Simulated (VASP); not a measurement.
Calculation: PBEsol GGA, VASP's PBE PAW potentials (set 64) (plane waves; VASP 6.6.1). Each cell was relaxed at this level.

### Question
Which of these has an unstable (imaginary) mode at Γ?
A) Ag3Sn, P-6m2 (187)
B) TiRu, Pm-3m (221)
C) CuNi, Cmmm (65)
D) Mg2SeS, P-4m2 (115)

### Answer
C, CuNi, Cmmm (65). Its optical Γ-point modes are 69i, 181, 291 cm⁻¹. This is a hypothetical ordered cell, which ended without a moment from a spin-polarised start; real Cu–Ni is a disordered fcc solid solution.
